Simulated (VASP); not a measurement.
Data:

TiN has the cubic space group Fm-3m (No. 225), the rock salt structure, Pearson symbol cF8. Cell: a = b = c = 4.2488 Å, α = β = γ = 90.00°. Ti on 4a is surrounded by 6 N at 2.124 Å (octahedral). N on 4b sees 6 Ti at 2.124 Å (octahedral). (Neighbours: up to the widest gap in distance over summed covalent radii, below 1.35, at either atom; cation-cation and far metal-metal contacts left out.)
(The calculation used a cell of 2 atoms; values per cell refer to that cell.)

Computed with PBE GGA, VASP's PBE PAW potentials (set 64) (plane waves; VASP 6.6.1). Numerical set-up: 600 eV cut-off, 14×14×14 Γ-centred mesh, first-order Methfessel-Paxton smearing of 0.10 eV, potentials Ti_sv N.

Each relaxation starts from this cell; other phases were not tried.

### Question
The cell is relaxed at 5 GPa. What happens?

### Answer
The volume per atom goes from 9.59 to 9.42 Å³ (-1.7 %), and the cell becomes a = b = c = 4.2241 Å, α = β = γ = 90.00°, space group Fm-3m.

### Question
The cell is relaxed at 10 GPa. What happens?

### Answer
The volume per atom goes from 9.59 to 9.27 Å³ (-3.3 %), and the cell becomes a = b = c = 4.202 Å, α = β = γ = 90.00°, space group Fm-3m.

Failed runs are left out, and for metals the shear rows, which the mesh's noise covers.

The compound is TiN in the rock salt structure. The electron count is odd and the run is not spin-polarised, which forces a metal.
